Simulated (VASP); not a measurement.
Calculation: LDA (Ceperley-Alder, Perdew-Zunger), VASP's LDA PAW potentials (set 64) (plane waves; VASP 6.6.1).

A VASP calculation is set up with these files.

### POSCAR
```
Ag
1.0
  0.0000000000   2.0005372592   2.0005372592
  2.0005372592   0.0000000000   2.0005372592
  2.0005372592   2.0005372592   0.0000000000
Ag
1
Direct
  0.0000000000   0.0000000000   0.0000000000
```

### INCAR
```
SYSTEM = Ag
PREC = Accurate
ENCUT = 400
EDIFF = 1E-6
NELM = 100
ALGO = Normal
LREAL = .FALSE.
LASPH = .TRUE.
ISMEAR = 1
SIGMA = 0.1
LMAXMIX = 4
LWAVE = .FALSE.
LCHARG = .FALSE.
IBRION = 2
ISIF = 3
NSW = 60
EDIFFG = -0.01
```

File KPOINTS:
```
Automatic mesh
0
Gamma
14 14 14
0 0 0
```

POTCAR, in this order: Ag (LDA.64 set). Program: vasp_std.

The resulting files:

### OUTCAR
```
 ion  position               nearest neighbor table
   1  0.000  0.000  0.000-
  LATTYP: Found a face centered cubic cell.
 ALAT       =     4.0010745184
 Subroutine PRICEL returns:
 Original cell was already a primitive cell.
 Subroutine GETGRP returns: Found 48 space group operations
The static configuration has the point symmetry O_h .
The dynamic configuration has the point symmetry O_h .
 Subroutine INISYM returns: Found 48 space group operations
 Subroutine IBZKPT returns following result:
 Found    104 irreducible k-points:

 Following reciprocal coordinates:
            Coordinates               Weight
  0.000000  0.000000  0.000000      1.000000
  0.071429  0.000000  0.000000      8.000000
  0.142857  0.000000  0.000000      8.000000
  0.214286  0.000000  0.000000      8.000000
  0.285714  0.000000  0.000000      8.000000
  0.357143  0.000000  0.000000      8.000000
  0.428571  0.000000  0.000000      8.000000
  0.500000  0.000000  0.000000      4.000000
  0.071429  0.071429  0.000000      6.000000
  0.142857  0.071429  0.000000     24.000000
...
```

File OSZICAR:
```
       N       E                     dE             d eps       ncg     rms          rms(c)
DAV:   1     0.321098091176E+02    0.32110E+02   -0.49119E+03  2080   0.890E+02
DAV:   2    -0.387190771079E+01   -0.35982E+02   -0.34022E+02  1920   0.178E+02
DAV:   3    -0.411267755142E+01   -0.24077E+00   -0.24072E+00  2284   0.178E+01
DAV:   4    -0.411305847164E+01   -0.38092E-03   -0.38092E-03  2103   0.642E-01
DAV:   5    -0.411306073447E+01   -0.22628E-05   -0.22631E-05  2142   0.448E-02    0.649E+00
DAV:   6    -0.380093068790E+01    0.31213E+00   -0.14519E+00  1904   0.130E+01    0.395E+00
DAV:   7    -0.378719182107E+01    0.13739E-01   -0.13047E-02  2010   0.116E+00    0.214E+00
DAV:   8    -0.378206495857E+01    0.51269E-02   -0.94766E-04  1920   0.322E-01    0.767E-02
DAV:   9    -0.378207717673E+01   -0.12218E-04   -0.84686E-06  2221   0.244E-02    0.909E-03
DAV:  10    -0.378207738837E+01   -0.21164E-06   -0.19340E-06  1953   0.132E-02
   1 F= -.37820774E+01 E0= -.37821315E+01  d E =-.378208E+01
       N       E                     dE             d eps       ncg     rms          rms(c)
DAV:   1    -0.378491946110E+01   -0.28423E-02   -0.54197E-02  1899   0.288E+00    0.338E-01
DAV:   2    -0.378215706375E+01    0.27624E-02   -0.12374E-02  1895   0.122E+00    0.107E-01
DAV:   3    -0.378208872091E+01    0.68343E-04   -0.15101E-04  1955   0.123E-01    0.699E-02
DAV:   4    -0.378207074648E+01    0.17974E-04   -0.24708E-05  1995   0.414E-02    0.380E-03
DAV:   5    -0.378207078079E+01   -0.34303E-07   -0.17982E-07  1182   0.482E-03
   2 F= -.37820708E+01 E0= -.37821214E+01  d E =0.660758E-05
       N       E                     dE             d eps       ncg     rms          rms(c)
DAV:   1    -0.378292898854E+01   -0.85824E-03   -0.15657E-02  1897   0.155E+00    0.182E-01
DAV:   2    -0.378213448681E+01    0.79450E-03   -0.35199E-03  1893   0.651E-01    0.591E-02
DAV:   3    -0.378211386417E+01    0.20623E-04   -0.46380E-05  1942   0.686E-02    0.386E-02
DAV:   4    -0.378210855457E+01    0.53096E-05   -0.71024E-06  1988   0.225E-02    0.178E-03
DAV:   5    -0.378210855844E+01   -0.38633E-08   -0.72001E-08   963   0.298E-03
   3 F= -.37821086E+01 E0= -.37821609E+01  d E =-.311701E-04
```

OUTCAR:
```
------------------------ aborting loop because EDIFF is reached ----------------------------------------
  FORCE on cell =-STRESS in cart. coord.  units (eV):
  Direction    XX          YY          ZZ          XY          YZ          ZX
  --------------------------------------------------------------------------------------
  Total        0.0003087      0.0003087      0.0003087      0.0000000      0.0000000     -0.0000000
  in kB        0.0309480      0.0309480      0.0309480      0.0000000      0.0000000     -0.0000000
  external PRESSURE =       0.0309480 kB  Pullay stress =       0.0000000 kB
  volume of cell :       15.98
      direct lattice vectors                 reciprocal lattice vectors
     0.000000000  1.999193210  1.999193210    -0.250100889  0.250100889  0.250100889
     1.999193210 -0.000000000  1.999193210     0.250100889 -0.250100889  0.250100889
     1.999193210  1.999193210  0.000000000     0.250100889  0.250100889 -0.250100889
 POSITION                                       TOTAL-FORCE (eV/Angst)
 -----------------------------------------------------------------------------------
      0.00000      0.00000      0.00000         0.000000      0.000000     -0.000000
 -----------------------------------------------------------------------------------
    total drift:                                0.000000     -0.000000      0.000000
  FREE ENERGIE OF THE ION-ELECTRON SYSTEM (eV)
  ---------------------------------------------------
  free  energy   TOTEN  =        -3.7821085584 eV

  energy  without entropy=       -3.7822656628  energy(sigma->0) =       -3.78216093

 reached required accuracy - stopping structural energy minimisation
```
(Selected blocks of OUTCAR.)

CONTCAR:
```
Ag
   1.00000000000000
     0.0000000000000000    1.9991932096279932    1.9991932096279932
     1.9991932096279932   -0.0000000000000000    1.9991932096279932
     1.9991932096279932    1.9991932096279932    0.0000000000000000
  Ag
     1
Direct
     0.0000000000000000    0.0000000000000000    0.0000000000000000
```

The compound is Ag in the fcc structure. This run relaxes it. Symmetry was kept, so distortions that lower it aren't found. The start is the result of an earlier pass.
